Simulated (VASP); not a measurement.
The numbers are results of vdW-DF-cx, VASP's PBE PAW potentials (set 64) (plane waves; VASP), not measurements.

VASP input:

**INCAR**
```
SYSTEM = PtAl2
PREC = Accurate
ENCUT = 520
EDIFF = 1E-7
NELM = 100
ALGO = Normal
LREAL = .FALSE.
LASPH = .TRUE.
ISMEAR = 0
SIGMA = 0.05
GGA = CX
LUSE_VDW = .TRUE.
AGGAC = 0.0
LMAXMIX = 6
LWAVE = .FALSE.
LCHARG = .FALSE.
LORBIT = 11
ICHARG = 11
```

**KPOINTS**
```
k-points along high-symmetry lines
15
Line-mode
Reciprocal
  0.000000   0.000000   0.000000 ! GAMMA
  0.500000   0.000000   0.500000 ! X

  0.500000   0.000000   0.500000 ! X
  0.625000   0.250000   0.625000 ! U

  0.375000   0.375000   0.750000 ! K
  0.000000   0.000000   0.000000 ! GAMMA

  0.000000   0.000000   0.000000 ! GAMMA
  0.500000   0.500000   0.500000 ! L

  0.500000   0.500000   0.500000 ! L
  0.500000   0.250000   0.750000 ! W

  0.500000   0.250000   0.750000 ! W
  0.500000   0.000000   0.500000 ! X
```

### POSCAR
```
PtAl2
1
   -0.0000000000     2.9545850684     2.9545850684
    2.9545850684     0.0000000000     2.9545850684
    2.9545850684     2.9545850684    -0.0000000000
Al Pt
2 1
Direct
  0.2500000000   0.2500000000   0.2500000000
  0.7500000000   0.7500000000   0.7500000000
  0.0000000000   0.0000000000   0.0000000000
```

POTCAR, in this order: Al Pt (PBE.64 set). Program: vasp_std. Read from the step before: CHGCAR.

Output of the run:

### OSZICAR
```
       N       E                     dE             d eps       ncg     rms          rms(c)
DAV:   1     0.603131615695E+02    0.60313E+02   -0.68524E+03  2168   0.113E+03
DAV:   2    -0.104002264929E+02   -0.70713E+02   -0.62780E+02  2516   0.192E+02
DAV:   3    -0.122698474633E+02   -0.18696E+01   -0.18529E+01  2768   0.312E+01
DAV:   4    -0.122873749883E+02   -0.17528E-01   -0.17513E-01  2544   0.349E+00
DAV:   5    -0.122876884546E+02   -0.31347E-03   -0.31343E-03  2772   0.487E-01
DAV:   6    -0.122876964467E+02   -0.79920E-05   -0.79928E-05  2624   0.762E-02
DAV:   7    -0.122876966907E+02   -0.24405E-06   -0.24450E-06  2764   0.136E-02
DAV:   8    -0.122876966978E+02   -0.71199E-08   -0.70173E-08  2060   0.238E-03
   1 F= -.12287697E+02 E0= -.12286958E+02  d E =-.147802E-02
```

### OUTCAR
```
 val. band max:        8.3285218601   @ k =   0.5000   0.4464   0.5536

 cond. band min:       8.3574647052   @ k =   0.2500   0.0000   0.2500



 k-point     1 :       0.0000    0.0000    0.0000
  band No.  band energies     occupation
      1      -2.3723      2.00000
      2       2.7891      2.00000
      3       2.7891      2.00000
      4       2.7891      2.00000
      5       4.1450      2.00000
      6       4.1450      2.00000
      7      10.9293      0.00000
      8      11.6361      0.00000
      9      11.6361      0.00000
     10      11.6361      0.00000
     11      13.2892      0.00000
     12      13.2892      0.00000

 k-point     2 :       0.0357    0.0000    0.0357
  band No.  band energies     occupation
      1      -2.3488      2.00000
      2       2.7740      2.00000
      3       2.7979      2.00000
      4       2.7979      2.00000
      5       4.1328      2.00000
      6       4.1507      2.00000
      7      10.9305      0.00000
      8      11.4213      0.00000
      9      11.4213      0.00000
     10      11.5163      0.00000
     11      13.3380      0.00000
     12      13.5132      0.00000

 k-point     3 :       0.0714    0.0000    0.0714
  band No.  band energies     occupation
      1      -2.2783      2.00000
      2       2.7298      2.00000
      3       2.8242      2.00000
      4       2.8242      2.00000
      5       4.0967      2.00000
      6       4.1678      2.00000
      7      10.9341      0.00000
      8      10.9612      0.00000
      9      10.9612      0.00000
     10      11.1823      0.00000
     11      13.4820      0.00000
     12      13.5449      0.00000

 k-point     4 :       0.1071    0.0000    0.1071
  band No.  band energies     occupation
      1      -2.1610      2.00000
      2       2.6601      2.00000
      3       2.8681      2.00000
      4       2.8681      2.00000
      5       4.0378      2.00000
      6       4.1956      2.00000
      7      10.4321      0.00000
...
```

The density is held fixed in this step, so its total energy and stress have no physical meaning. Unless said otherwise, spin-orbit coupling is left out, though it shifts the bands of the heavy elements here.

The compound is PtAl2 in the fluorite structure. It was relaxed first. It is a metal at this level: bands cross the Fermi level, so the "val. band max" and "cond. band min" that VASP prints don't bound a gap. They only reflect how the k-points along the path happen to be filled.
